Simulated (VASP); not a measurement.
Consider the following.

```yaml
crystal:
  lattice:
    - [4.57419, 0.00000, 0.00000]
    - [0.00000, 4.57419, 0.00000]
    - [0.00000, 0.00000, 9.24596]
  atoms:
    - { symbol: Te, position: [0.00000, 0.00000, 0.00000] }
    - { symbol: Te, position: [0.50000, 0.50000, 0.00000] }
    - { symbol: Te, position: [0.50000, 0.00000, 0.63387] }
    - { symbol: Te, position: [0.00000, 0.50000, 0.36613] }
    - { symbol: La, position: [0.50000, 0.00000, 0.27363] }
    - { symbol: La, position: [0.00000, 0.50000, 0.72637] }
```

The numbers are results of PBE GGA, VASP's PBE PAW potentials (set 64) (plane waves; VASP), not measurements. Numerical set-up: 400 eV cut-off, Gaussian smearing of 0.050 eV, potentials Te La.

Unless said otherwise, spin-orbit coupling is left out, though it shifts the bands of the heavy elements here.

**Question.** What does the run give for the band gap (along the path) with the smallest direct gap where there is one?

**Answer.** 
| Property | Result |
|---|---|
| band gap (along the path) | none (metal, semimetal or under 0.01 eV) |

The structure comes from a measured LaTe2 entry (P4/nmm) of the Crystallography Open Database, whose conditions weren't checked. It was relaxed first.
